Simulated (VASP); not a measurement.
Wanted: the native input for a VASP 6.6.1 run.

- Task: relaxation of cell and atoms
- Functional: PBE
- Potentials or basis: VASP PAW PBE potentials, release 64 (Ga_d, Bi_d, O)
- Cutoff: 520 eV
- k mesh: 4 × 4 × 2
- Occupations: gaussian, width 0.15 eV
- Spin: no spin polarisation
- Further INCAR settings: PREC = Normal; ALGO = Fast; EDIFF = 0.0001; IBRION = 2; EDIFFG = -0.08; NSW = 24; ISIF = 3

The structure of Ga3BiO4 lies in POSCAR:

```
Ga3BiO4
1.0
    3.5820529600      0.0000000000      0.0000000000
    0.0000000000      3.5820529600      0.0000000000
    0.0000000000      0.0000000000      8.4771335700
Ga Bi O
3 1 4
Direct
    0.0000000000      0.0000000000      0.7256186600
    0.0000000000      0.0000000000      0.2743813400
    0.5000000000      0.5000000000      0.0000000000
    0.5000000000      0.5000000000      0.5000000000
    0.0000000000      0.5000000000      0.8414371600
    0.5000000000      0.0000000000      0.1585628400
    0.0000000000      0.5000000000      0.1585628400
    0.5000000000      0.0000000000      0.8414371600
```

The cell was built by a generator and needn't be a form met in nature.

One way to write it, as run:

INCAR

```
PREC = Normal ; ENCUT = 520
EDIFF = 1E-4 ; ISMEAR = 0
SIGMA = 0.15 ; LREAL = F
LASPH = T ; NELM = 60
ALGO = Fast ; ISIF = 3
LWAVE = F ; LCHARG = F
GGA = PE ; IBRION = 2
NSW = 24 ; EDIFFG = -0.08
```

KPOINTS

```
regular mesh
0
Gamma
  4 4 2
```

Potentials or basis: VASP PAW PBE potentials, release 64 (Ga_d, Bi_d, O).

Launch:

```sh
$ cat potpaw_PBE.64/Ga_d/POTCAR potpaw_PBE.64/Bi_d/POTCAR potpaw_PBE.64/O/POTCAR > POTCAR
$ mpirun -np 1 vasp_std > vasp.out
```

Results of the run:

```
Relaxed volume                         : 14.70 Å³/atom
Relaxed cell                           : a = 3.615 Å, b = 3.615 Å, c = 8.998 Å, α = 90.00°, β = 90.00°, γ = 90.00°
Space group after relaxing (to 0.05 Å) : P4/mmm (No. 123)
Energy gained by relaxing              : 139.0 meV/atom
Ionic steps                            : 17
Pressure after relaxing                : -0.2 GPa
Largest force after relaxing           : 0.073 eV/Å
Band gap on the k mesh                 : none (metal or under the smearing width)
```

Caveat: the k mesh is coarse (spacing up to 0.44 Å⁻¹), so the values aren't converged; spin-orbit coupling is left out, which moves the levels of the heavy elements; the relaxation stopped at a loose force limit of 0.08 eV/Å, so its end isn't a converged minimum.

It took 5.7 min on 1 thread of AMD EPYC 7R13 Processor (Zen 3), on a shared host, peak memory 0.16 GiB.
